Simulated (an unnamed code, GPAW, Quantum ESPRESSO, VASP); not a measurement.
# Code comparison for CaC2 (P-1, 6 atoms in the cell)

Self-consistent single point.

```xyz
6
Lattice="3.8762 0.0000 0.0000 1.8496 3.5393 0.0000 0.4118 1.0069 7.2199" Properties=species:S:1:pos:R:3 pbc="T T T"
Ca     2.9979     4.2284     5.4328
Ca     3.1398     0.3179     1.7872
C      1.2751     1.4781     0.4344
C      4.8626     3.0682     6.7856
C      3.0893     2.6824     3.1332
C      3.0484     1.8639     4.0868
```

Shared settings, as the unnamed code writes them: kpoints.mp_grid.grid = 7 6 3; scf.occupations.method = fixed. Potentials and cutoffs stand in the table.

```
code                                                              model  pressure (GPa)  largest force (eV/Å)  gap on the mesh (eV)   cutoff
----------------  -----------------------------------------------------  --------------  --------------------  --------------------  -------
VASP                         PBEsol, VASP's PBE PAW potentials (set 64)           -3.17                 0.266                 2.452   400 eV
unnamed                                 PBEsol, PAW files made with PBE           -2.89                 0.122                 2.457  default
Quantum ESPRESSO   PBEsol, SSSP 1.1.2 efficiency (PBE) pseudopotentials           -2.54                 0.212                 2.457    45 Ry
GPAW              PBEsol, GPAW PAW datasets PBEsol (made by gpaw-setup)               –                 0.160                 2.466   900 eV
```

Size of the force on each atom (eV/Å): Sizes of forces hide their directions.

```json
[
 {"code": "VASP", "Ca1": "0.059", "Ca2": "0.059", "C3": "0.266", "C4": "0.266", "C5": "0.260", "C6": "0.260"},
 {"code": "Quantum ESPRESSO", "Ca1": "0.061", "Ca2": "0.061", "C3": "0.212", "C4": "0.212", "C5": "0.205", "C6": "0.205"},
 {"code": "GPAW", "Ca1": "0.053", "Ca2": "0.053", "C3": "0.160", "C4": "0.160", "C5": "0.155", "C6": "0.155"}
]
```

A dash marks a value that a program does not give, or that is left out as unsure.

Gaps are read on the mesh.

The spread over the programs that give each value: pressure within 0.63 GPa; gap on the mesh within 0.014 eV.

The unnamed code's pressure is given at a fixed set of plane waves, as the other plane-wave codes print theirs; with its correction for the finite basis it is -2.68 GPa. The pressure of GPAW is left out: its cutoff lies under the one at which its stress was checked.

VASP's run is marked for a possible Pulay error in its stress at this cutoff; no cutoff test was made.

VASP ran the fixed occupations as a Gaussian smearing of 0.01 eV.

The starting cell comes from a database of computed structures (which also holds hypothetical and non-ambient phases and stackings), without a prior relaxation at this level. Its lattice was rescaled by a random factor within 2.5 % of one.

Left out of this page: CP2K and SIESTA (not drawn, or without a comparable value).

Keys are those of the unnamed code.
